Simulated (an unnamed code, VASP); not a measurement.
# WSeS (2H-WSSe monolayer) in two plane-wave programs, part 2 of 2

One calculation is typed for both programs; each brings its own data sets. How far apart do they land? Of the first pair: The structure shown is the start of the unnamed-code relaxation below; VASP solves that cell, so the two are compared at the walk's first step.

VASP 6.6.1 and the unnamed code.

So far: Set-up; the unnamed code: relaxation, PBE with D3(BJ); VASP: single point, PBE with D3(BJ), start cell, pair 1.

## (3) VASP: single point, PBE with D3(BJ), start cell, pair 1 (continued)

Level of this step: PBE with D3(BJ), no spin polarisation; plane waves and PAW (Se, W, S) (VASP).

Numbers of over 12 decimals in the logs are rounded to 6 here.

Parts of OUTCAR (step 3):

```text
ion  position               nearest neighbor table
   1  0.333  0.667  0.453-   2 2.68   2 2.68   2 2.68
   2  0.000  0.000  0.503-   3 2.53   3 2.53   3 2.53   1 2.68   1 2.68   1 2.68
   3  0.333  0.667  0.547-   2 2.53   2 2.53   2 2.53

  LATTYP: Found a hexagonal cell.
 ALAT       =     3.2500000000
 C/A-ratio  =    11.7553270769

 Subroutine GETGRP returns: Found  6 space group operations
 (whereof  6 operations were pure point group operations)

The static configuration has the point symmetry C_3v.

 Found     19 irreducible k-points:

   k-points           NKPTS =     19   k-points in BZ     NKDIM =     19   number of bands    NBANDS=     15

   dimension x,y,z NGX =    24 NGY =   24 NGZ =  288
   dimension x,y,z NGXF=    48 NGYF=   48 NGZF=  576

   ENCUT  =  520.0 eV  38.22 Ry    6.18 a.u.   6.04  6.04 71.04*2*pi/ulx,y,z

   NELECT =      18.0000    total number of electrons

 k-points in reciprocal lattice and weights: Automatic mesh
   0.00000000  0.00000000  0.00000000       0.007
   0.08333333  0.00000000  0.00000000       0.042
   0.16666667  0.00000000  0.00000000       0.042
   0.25000000  0.00000000  0.00000000       0.042
   0.33333333  0.00000000  0.00000000       0.042
   0.41666667  0.00000000  0.00000000       0.042
   0.50000000  0.00000000  0.00000000       0.021
   0.08333333  0.08333333  0.00000000       0.042
   0.16666667  0.08333333  0.00000000       0.083
[...]
0.33333333  0.25000000  0.00000000       0.083
   0.33333333  0.33333333  0.00000000       0.014

 dipolmoment           0.000000      0.000000      0.038188 electrons x Angstroem

 average (electrostatic) potential at core
       1 -61.7641       2 -49.5775       3 -94.9672

 E-fermi :  -2.9373

 k-point     1 :       0.0000    0.0000    0.0000
  band No.  band energies     occupation
    ...
      5      -5.4209      2.00000
      6      -5.4209      2.00000
      7      -4.1490      2.00000
      8      -4.1366      2.00000
      9      -4.1366      2.00000
     10      -0.9391      0.00000
     11      -0.9391      0.00000
     12      -0.7029      0.00000
     13      -0.7029      0.00000
     14       0.5636      0.00000
    ...

 k-point     2 :       0.0833    0.0000    0.0000
  band No.  band energies     occupation
    ...
      5      -5.6538      2.00000
      6      -5.3570      2.00000
      7      -4.3704      2.00000
      8      -4.2691      2.00000
      9      -4.1029      2.00000
     10      -1.2980      0.00000
     11      -1.0074      0.00000
     12      -0.9478      0.00000
     13      -0.5972      0.00000
     14       0.8319      0.00000
    ...

 k-point     3 :       0.1667    0.0000    0.0000
  band No.  band energies     occupation
    ...
      5      -6.1785      2.00000
      6      -5.2795      2.00000
      7      -4.8873      2.00000
      8      -4.4708      2.00000
      9      -4.2038      2.00000
     10      -1.9147      0.00000
     11      -1.2088      0.00000
     12      -1.0551      0.00000
     13      -0.3169      0.00000
     14       1.2884      0.00000
    ...

 Edisp (eV)   -0.91765

  Total      -3.99052    -3.99052    -9.69790     0.00000     0.00000     0.00000
  in kB     -18.29469   -18.29469   -44.46032     0.00000     0.00000     0.00000
  external pressure =      -27.02 kB  Pullay stress =        0.00 kB

  energy-cutoff  :      520.00
  volume of cell :      349.47
      direct lattice vectors                 reciprocal lattice vectors
     3.250000000  0.000000000  0.000000000     0.307692308  0.177646209  0.000000000
    -1.625000000  2.814583000  0.000000000     0.000000000  0.355292418  0.000000000
     0.000000000  0.000000000 38.204813000     0.000000000  0.000000000  0.026174713

 POSITION                                       TOTAL-FORCE (eV/Angst)
 -----------------------------------------------------------------------------------
      0.00000      1.87639     17.30000         0.000000     -0.000000      2.757462
      0.00000      0.00000     19.21072        -0.000000      0.000000     -0.153069
      0.00000      1.87639     20.90481        -0.000000     -0.000000     -2.604393
 -----------------------------------------------------------------------------------
    total drift:                                0.000000      0.000602     -0.000100

  FREE ENERGIE OF THE ION-ELECTRON SYSTEM (eV)
  ---------------------------------------------------
  free  energy   TOTEN  =       -23.0800524672 eV

  energy  without entropy=      -23.0800520826  energy(sigma->0) =      -23.08005227

 vacuum level on the upper side and lower side of the slab         2.112         1.357

 total charge
# of ion       s       p       d       tot
------------------------------------------
    1        1.481   2.263   0.049   3.794
    2        0.493   0.542   3.943   4.978
    3        1.362   2.282   0.000   3.645
--------------------------------------------------
tot          3.337   5.087   3.992  12.416

[... 3 further parts left out ...]
```

This run has no spin polarisation, so a moment on W, if there is one, isn't seen. The data set W keeps the semicore shell frozen, which is cheaper and a little less accurate.

## (4) Differences

Known differences besides the potentials themselves: the unnamed code cuts the interaction across the vacuum, VASP repeats the sheet with a dipole correction (LDIPOL); the data sets hold 36 valence electrons in the unnamed code (on its default PAW (the set named soft_2) files) and 18 in VASP; the cutoff is 420 eV in the unnamed code and 520 eV in VASP. Total energies have different zeros and are not compared.

Forces (eV/Å; atoms numbered as in POSCAR):

```csv
atom,"unnamed code x, y, z","VASP x, y, z"
Se1,"0.000, 0.000, 2.695","0.000, 0.000, 2.757"
W2,"0.000, 0.000, -0.183","0.000, 0.000, -0.153"
S3,"0.000, 0.000, -2.512","0.000, 0.000, -2.604"
```

The forces differ by 39 meV/Å r.m.s., which is 3.0 % of the r.m.s. force of 1.265 eV/Å (both taken over all components). Where the cell holds vacuum, a pressure given here is an average over it and none of the material.

## (5) the unnamed code: relaxation, PBE with D3(BJ)

This run makes the geometry at which the two programs are then compared.

The structure compared here is the end of the unnamed-code relaxation.

This is the run of step 2 again, met here at its other cell.

## (6) VASP: single point, PBE with D3(BJ), relaxed cell, pair 2

The same cell, functional, mesh and smearing now go to VASP, with its own data sets.

The input, INCAR:

```
SYSTEM = WSeS
PREC = Accurate
ENCUT = 520
EDIFF = 1E-06
NELM = 120
ISMEAR = -1
SIGMA = 0.05
LREAL = .FALSE.
ALGO = Normal
GGA = PE
IVDW = 12
NBANDS = 15
LASPH = .TRUE.
LORBIT = 11
LWAVE = .FALSE.
LCHARG = .FALSE.
ISIF = 2
LDIPOL = .TRUE.
IDIPOL = 3
DIPOL = 0.5 0.5 0.501
LVHAR = .TRUE.
GGA_COMPAT = .FALSE.
EFERMI = MIDGAP
NELMDL = -8
```

The input, POSCAR:

```
WSeS
1.0
    3.2212806428      0.0000000000      0.0000000000
   -1.6106403214      2.7897108694      0.0000000000
    0.0000000000      0.0000000000     38.2048128075
Se W S
1 1 1
Direct
    0.3333333333      0.6666666667      0.4575004523
    0.0000000000      0.0000000000      0.5024769832
    0.3333333333      0.6666666667      0.5428576401
```

The input, KPOINTS:

```
Automatic mesh
0
Gamma
12 12 1
0 0 0
```

PAW data sets: Se, W and S (PBE family, release 64).

Command:

```bash
mpirun -np 1 vasp_std
```

The program printed:

```text
[... set-up lines as in an earlier step ...]
 entering main loop
       N       E                     dE             d eps       ncg     rms          rms(c)
DAV:   1     0.145722254768E+03    0.14572E+03   -0.54058E+03   570   0.824E+02
DAV:   2    -0.343355722659E+01   -0.14916E+03   -0.13584E+03  1023   0.142E+02
DAV:   3    -0.234665052869E+02   -0.20033E+02   -0.19891E+02   801   0.720E+01
DAV:   4    -0.239114379108E+02   -0.44493E+00   -0.44237E+00   754   0.135E+01
[...]
DAV:  25    -0.226632872515E+02   -0.47193E-05   -0.86435E-08   516   0.924E-04    0.275E-04
DAV:  26    -0.226632901672E+02   -0.29158E-05   -0.82419E-08   523   0.802E-04    0.248E-04
DAV:  27    -0.226632911199E+02   -0.95263E-06   -0.15131E-08   502   0.409E-04
   1 F= -.23634670E+02 E0= -.23634670E+02  d E =-.209610E-08
```

From OUTCAR (step 6):

```text
 Edisp (eV)   -0.97138

  Total      -0.20545    -0.20545    -0.18738     0.00000     0.00000     0.00000
  in kB      -0.95875    -0.95875    -0.87443     0.00000     0.00000     0.00000
  external pressure =       -0.93 kB  Pullay stress =        0.00 kB

 POSITION                                       TOTAL-FORCE (eV/Angst)
 -----------------------------------------------------------------------------------
     -0.00000      1.85981     17.47872        -0.000000     -0.000000      0.042421
      0.00000      0.00000     19.19704         0.000000     -0.000000      0.020104
     -0.00000      1.85981     20.73977        -0.000000      0.000000     -0.062525
 -----------------------------------------------------------------------------------
    total drift:                                0.000000     -0.000000     -0.000031

  FREE ENERGIE OF THE ION-ELECTRON SYSTEM (eV)
  ---------------------------------------------------
  free  energy   TOTEN  =       -23.6346696745 eV

  energy  without entropy=      -23.6346696724  energy(sigma->0) =      -23.63466967

[... 1 part as in an earlier step ...]

[... 2 further parts left out ...]
[key lines of the parts left out:]
E-fermi :  -2.7458
```

## (7) Comparison

What differs besides the data sets and the points named for the pairs above, as far as they apply: the data sets hold 36 valence electrons in the unnamed code (on its default PAW (the set named soft_2) files) and 18 in VASP. Total energies have different zeros and are not compared.

Compared:

```
              quantity  unnamed  VASP  difference
gap on the k mesh (eV)   1.794  1.787      +0.007
```

Forces (eV/Å; atoms numbered as in POSCAR):

| atom | unnamed code x, y, z | VASP x, y, z |
| --- | --- | --- |
| Se1 | 0.000, 0.000, 0.001 | 0.000, 0.000, 0.042 |
| W2 | 0.000, 0.000, 0.000 | 0.000, 0.000, 0.020 |
| S3 | 0.000, 0.000, -0.001 | 0.000, 0.000, -0.063 |

The forces differ by 26 meV/Å r.m.s., where the r.m.s. force is 0.000 eV/Å in the unnamed code and 0.026 eV/Å in VASP: the atoms lie near their places of rest in the unnamed code, so a percentage would say little (all taken over all components). A gap on the mesh is an upper bound, since the band edges may lie between its points; neither run holds spin-orbit coupling, which can move the band edges of a compound of W. Where the cell holds vacuum, a pressure given here is an average over it and none of the material.

## (8) Outcome

| Property | Result |
| --- | --- |
| r.m.s. force difference (single point, PBE with D3(BJ), start cell, pair 1) | 3.0 % of the r.m.s. force |
| r.m.s. force difference (single point, PBE with D3(BJ), relaxed cell, pair 2) | 26 meV/Å |

The r.m.s. force difference is 26 meV/Å (single point, PBE with D3(BJ), relaxed cell, pair 2), beyond the 12 meV/Å picked in this series as the mark of a large difference. The data sets hold unlike numbers of valence electrons (36 in the unnamed code and 18 in VASP), so part of the differences may come from the potentials. What causes the difference of the single point, PBE with D3(BJ), start cell, pair 1 pair stays open here. What causes the difference of the single point, PBE with D3(BJ), relaxed cell, pair 2 pair stays open here. Such differences can come from data sets, numerical settings and the points named under the comparisons, not from the functional's error against experiment.

[Lines on the potential files, build, host, timing and source positions are cut from VASP's logs without a mark.]

[Logs are printed without paths, hosts, clocks, repeated set-up lines and the standing remarks that a program may print on its own settings, such as how far it seeks lower states.]

[Hosts, paths, dates, database ids (printed as entryN), source tags and the programs' standing remarks are cut or masked in the printed files.]

[VASP runs that did not converge can be left out without a line of their own.]
